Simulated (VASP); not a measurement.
Level of theory: PBE GGA, VASP's PBE PAW potentials (set 64) (plane waves; VASP).

VASP ran on this input.

**KPOINTS**
```
Automatic mesh
0
Gamma
10 10 6
0 0 0
```

**POSCAR**
```
Dy
1
    1.8149381532    -3.1435648876    -0.0000000000
    1.8149381532     3.1435648876    -0.0000000000
   -0.0000000000    -0.0000000000     5.5907981528
Dy
2
Direct
  0.3333330000   0.6666670000   0.2500000000
  0.6666670000   0.3333330000   0.7500000000
```

INCAR:
```
! general
SYSTEM =Dy
PREC   =Accurate
ENCUT  =480
LREAL  =.False.   ! projection in real space or not
LASPH  =.True.

! electronic loop
EDIFF  =1E-7   ! SCF stop (eV)
NELM   =100   ! most electronic steps
ALGO   =Normal   ! blocked Davidson
LMAXMIX=6

! smearing
ISMEAR =1   ! Methfessel-Paxton
SIGMA  =0.1   ! width (eV)

! functional
GGA    =PE   ! PBE

! ions
IBRION =2   ! conjugate gradients
NSW    =40   ! most ionic steps
ISIF   =3   ! ions, shape and volume
EDIFFG =-0.01   ! ionic stop
PSTRESS=200   ! kbar

! output
LWAVE  =.False.
LCHARG =.False.
```

POTCAR, in this order: Dy_3 (PBE.64 set). Program: vasp_std.

Output of the run:

### OSZICAR
```
...
DAV:   2    -0.124426555266E+02    0.19170E+02   -0.36203E+01  1687   0.672E+01    0.184E+01
DAV:   3    -0.482621153470E+01    0.76164E+01   -0.18935E+01  1843   0.468E+01    0.657E+00
DAV:   4    -0.491007034837E+01   -0.83859E-01   -0.95342E-01  1681   0.104E+01    0.365E+00
DAV:   5    -0.489097660515E+01    0.19094E-01   -0.11536E-01  1764   0.329E+00    0.680E-01
DAV:   6    -0.488670003512E+01    0.42766E-02   -0.16208E-02  1818   0.118E+00    0.457E-01
DAV:   7    -0.488665353379E+01    0.46501E-04   -0.11527E-03  1576   0.326E-01    0.782E-02
DAV:   8    -0.488664308778E+01    0.10446E-04   -0.33894E-05  2037   0.538E-02    0.348E-02
DAV:   9    -0.488663560408E+01    0.74837E-05   -0.99532E-06  1738   0.331E-02    0.136E-02
DAV:  10    -0.488663607426E+01   -0.47017E-06   -0.68823E-07  1486   0.894E-03    0.292E-03
DAV:  11    -0.488663585331E+01    0.22095E-06   -0.75790E-08   883   0.286E-03    0.989E-04
DAV:  12    -0.488663586105E+01   -0.77441E-08   -0.11180E-08   828   0.149E-03
   2 F= -.67359161E+00 E0= -.67455609E+00  d E =0.437728E+00
       N       E                     dE             d eps       ncg     rms          rms(c)
DAV:   1    -0.151448849768E+02   -0.10258E+02   -0.14254E+02  1456   0.109E+02    0.184E+01
DAV:   2    -0.105038724608E+02    0.46410E+01   -0.10482E+01  1639   0.389E+01    0.844E+00
DAV:   3    -0.835573388743E+01    0.21481E+01   -0.40275E+00  2219   0.184E+01    0.158E+00
DAV:   4    -0.831760986689E+01    0.38124E-01   -0.33575E-01  1888   0.542E+00    0.122E+00
DAV:   5    -0.832608413469E+01   -0.84743E-02   -0.25668E-02  1790   0.168E+00    0.212E-01
DAV:   6    -0.832615061457E+01   -0.66480E-04   -0.17624E-03  2221   0.387E-01    0.140E-01
DAV:   7    -0.832604476956E+01    0.10585E-03   -0.15966E-04  1836   0.117E-01    0.207E-02
DAV:   8    -0.832604358612E+01    0.11834E-05   -0.16731E-05  2160   0.434E-02    0.947E-03
DAV:   9    -0.832604402683E+01   -0.44071E-06   -0.40935E-07  1656   0.564E-03    0.140E-03
DAV:  10    -0.832604409889E+01   -0.72062E-07   -0.19477E-08   848   0.140E-03
   3 F= -.23415058E+01 E0= -.23415661E+01  d E =-.123019E+01
       N       E                     dE             d eps       ncg     rms          rms(c)
DAV:   1    -0.825124481049E+01    0.74799E-01   -0.28195E-01  1456   0.469E+00    0.768E-01
DAV:   2    -0.824130661212E+01    0.99382E-02   -0.26482E-02  1746   0.174E+00    0.370E-01
DAV:   3    -0.823640495661E+01    0.49017E-02   -0.11212E-02  2173   0.101E+00    0.133E-01
DAV:   4    -0.823643579099E+01   -0.30834E-04   -0.55909E-04  1871   0.202E-01    0.105E-01
DAV:   5    -0.823645402096E+01   -0.18230E-04   -0.75220E-05  1546   0.733E-02    0.116E-02
DAV:   6    -0.823645183367E+01    0.21873E-05   -0.80611E-06  2208   0.298E-02    0.106E-02
DAV:   7    -0.823644984684E+01    0.19868E-05   -0.12053E-06  1789   0.106E-02    0.208E-03
DAV:   8    -0.823644996975E+01   -0.12291E-06   -0.62508E-08   773   0.290E-03    0.486E-04
DAV:   9    -0.823644996327E+01    0.64749E-08   -0.87501E-09   753   0.143E-03
   4 F= -.23463707E+01 E0= -.23461866E+01  d E =-.123505E+01
       N       E                     dE             d eps       ncg     rms          rms(c)
DAV:   1    -0.820138723401E+01    0.35063E-01   -0.44852E-02  1456   0.188E+00    0.303E-01
DAV:   2    -0.819981113590E+01    0.15761E-02   -0.42067E-03  1746   0.695E-01    0.148E-01
DAV:   3    -0.819903198756E+01    0.77915E-03   -0.17602E-03  2173   0.399E-01    0.510E-02
DAV:   4    -0.819903782308E+01   -0.58355E-05   -0.89100E-05  1879   0.812E-02    0.407E-02
DAV:   5    -0.819904392469E+01   -0.61016E-05   -0.11574E-05  1551   0.291E-02    0.466E-03
DAV:   6    -0.819904355745E+01    0.36724E-06   -0.12833E-06  2182   0.117E-02    0.419E-03
DAV:   7    -0.819904289881E+01    0.65864E-06   -0.16139E-07   768   0.414E-03    0.539E-04
DAV:   8    -0.819904292371E+01   -0.24903E-07   -0.29503E-08   743   0.218E-03
   5 F= -.23462618E+01 E0= -.23459389E+01  d E =-.123494E+01
       N       E                     dE             d eps       ncg     rms          rms(c)
DAV:   1    -0.821175330713E+01   -0.12710E-01   -0.76605E-01  1456   0.679E+00    0.555E-01
DAV:   2    -0.820281749702E+01    0.89358E-02   -0.19549E-02  1886   0.153E+00    0.434E-01
DAV:   3    -0.819874771321E+01    0.40698E-02   -0.45705E-03  1970   0.586E-01    0.249E-01
DAV:   4    -0.819869401872E+01    0.53694E-04   -0.73216E-04  2084   0.228E-01    0.101E-01
DAV:   5    -0.819869788770E+01   -0.38690E-05   -0.21163E-05  1794   0.398E-02    0.664E-03
DAV:   6    -0.819869745751E+01    0.43019E-06   -0.18862E-06  2002   0.110E-02    0.505E-03
DAV:   7    -0.819869736208E+01    0.95437E-07   -0.15641E-07   906   0.388E-03
   6 F= -.23546443E+01 E0= -.23536559E+01  d E =-.838243E-02
       N       E                     dE             d eps       ncg     rms          rms(c)
DAV:   1    -0.825374387904E+01   -0.55046E-01   -0.37692E+00  1456   0.150E+01    0.133E+00
DAV:   2    -0.820510020662E+01    0.48644E-01   -0.96859E-02  1876   0.338E+00    0.992E-01
DAV:   3    -0.818237948909E+01    0.22721E-01   -0.27801E-02  1923   0.140E+00    0.457E-01
DAV:   4    -0.818242033227E+01   -0.40843E-04   -0.37164E-03  2031   0.506E-01    0.216E-01
DAV:   5    -0.818243764386E+01   -0.17312E-04   -0.86917E-05  1842   0.783E-02    0.466E-02
DAV:   6    -0.818243475760E+01    0.28863E-05   -0.11381E-05  1967   0.275E-02    0.128E-02
DAV:   7    -0.818243469230E+01    0.65299E-07   -0.97486E-07  1705   0.946E-03
   7 F= -.23621900E+01 E0= -.23621259E+01  d E =-.159282E-01
       N       E                     dE             d eps       ncg     rms          rms(c)
DAV:   1    -0.818424890891E+01   -0.18142E-02   -0.12573E-02  1456   0.874E-01    0.750E-02
DAV:   2    -0.818407370275E+01    0.17521E-03   -0.31956E-04  1846   0.198E-01    0.493E-02
DAV:   3    -0.818399226343E+01    0.81439E-04   -0.10080E-04  1948   0.875E-02    0.235E-02
DAV:   4    -0.818399239778E+01   -0.13435E-06   -0.14283E-05  1992   0.316E-02    0.118E-02
DAV:   5    -0.818399238092E+01    0.16865E-07   -0.33807E-07  1340   0.514E-03
   8 F= -.23622103E+01 E0= -.23620498E+01  d E =-.159485E-01
       N       E                     dE             d eps       ncg     rms          rms(c)
DAV:   1    -0.822137758398E+01   -0.37385E-01   -0.41118E-02  1456   0.180E+00    0.281E-01
DAV:   2    -0.821994296271E+01    0.14346E-02   -0.37989E-03  1701   0.659E-01    0.141E-01
DAV:   3    -0.821923154773E+01    0.71141E-03   -0.16268E-03  2173   0.383E-01    0.477E-02
DAV:   4    -0.821923367333E+01   -0.21256E-05   -0.79247E-05  1886   0.760E-02    0.379E-02
DAV:   5    -0.821923017178E+01    0.35015E-05   -0.10555E-05  1546   0.280E-02    0.520E-03
DAV:   6    -0.821922986500E+01    0.30678E-06   -0.11341E-06  2200   0.110E-02    0.447E-03
DAV:   7    -0.821923036331E+01   -0.49831E-06   -0.19668E-07   743   0.453E-03    0.475E-04
DAV:   8    -0.821923035383E+01    0.94783E-08   -0.38522E-08   733   0.236E-03
   9 F= -.23620544E+01 E0= -.23618314E+01  d E =0.155887E-03
       N       E                     dE             d eps       ncg     rms          rms(c)
DAV:   1    -0.819722240882E+01    0.22008E-01   -0.17554E-02  1456   0.118E+00    0.183E-01
DAV:   2    -0.819660744084E+01    0.61497E-03   -0.16283E-03  1701   0.431E-01    0.921E-02
DAV:   3    -0.819630282666E+01    0.30461E-03   -0.70436E-04  2173   0.253E-01    0.316E-02
DAV:   4    -0.819630622298E+01   -0.33963E-05   -0.33347E-05  1896   0.489E-02    0.250E-02
DAV:   5    -0.819630994498E+01   -0.37220E-05   -0.45253E-06  1551   0.182E-02    0.349E-03
DAV:   6    -0.819630973751E+01    0.20747E-06   -0.47687E-07  1752   0.718E-03    0.299E-03
DAV:   7    -0.819630931395E+01    0.42356E-06   -0.86883E-08   743   0.310E-03    0.268E-04
DAV:   8    -0.819630931657E+01   -0.26221E-08   -0.18180E-08   728   0.164E-03
  10 F= -.23622709E+01 E0= -.23620886E+01  d E =-.606588E-04
```

### OUTCAR
```
------------------------ aborting loop because EDIFF is reached ----------------------------------------
  FORCE on cell =-STRESS in cart. coord.  units (eV):
  Direction    XX          YY          ZZ          XY          YZ          ZX
  --------------------------------------------------------------------------------------
  Total        5.8272450      5.8272434      5.8440154     -0.0000000      0.0000000      0.0000000
  in kB      199.7671110    199.7670586    200.3420281     -0.0000000      0.0000000      0.0000000
  external PRESSURE =      -0.0412674 kB  Pullay stress =     200.0000000 kB
  volume of cell :       46.74
      direct lattice vectors                 reciprocal lattice vectors
     1.605832267 -2.781382710  0.000000000     0.311365022 -0.179766703  0.000000000
     1.605832267  2.781382710  0.000000000     0.311365022  0.179766703  0.000000000
    -0.000000000  0.000000000  5.231894062    -0.000000000 -0.000000000  0.191135369
 POSITION                                       TOTAL-FORCE (eV/Angst)
 -----------------------------------------------------------------------------------
      1.60583      0.92713      1.30797        -0.000000      0.000000      0.000000
      1.60583     -0.92713      3.92392         0.000000     -0.000000     -0.000000
 -----------------------------------------------------------------------------------
    total drift:                                0.000000      0.000074     -0.000010
  FREE ENERGIE OF THE ION-ELECTRON SYSTEM (eV)
  ---------------------------------------------------
  free  energy   TOTEN  =        -8.1963093166 eV

  energy  without entropy=       -8.1957623702  energy(sigma->0) =       -8.19612700
  enthalpy is  TOTEN    =        -2.3622709416 eV   P V=        5.8340383750

 reached required accuracy - stopping structural energy minimisation
```
(Selected blocks of OUTCAR.)

CONTCAR:
```
Dy
   1.00000000000000
     1.6058322672365628   -2.7813827103081397    0.0000000000000000
     1.6058322672365628    2.7813827103081397    0.0000000000000000
    -0.0000000000000000    0.0000000000000000    5.2318940622588981
  Dy
     2
Direct
     0.3333330000000032    0.6666669999999968    0.2500000000000000
     0.6666669999999968    0.3333330000000032    0.7500000000000000
```

The 4f electrons are frozen in the core of the lanthanide potential, so 4f levels and their magnetism are missing. Energy and stress use the plane-wave basis of the starting cell.

The crystal is elemental Dy in the hcp structure, its form at ambient pressure. This run relaxes it under an external pressure of 20 GPa, where real Dy has already changed to other stackings of close-packed layers, so hcp is hypothetical here. Symmetry was kept, so distortions that lower it aren't found.
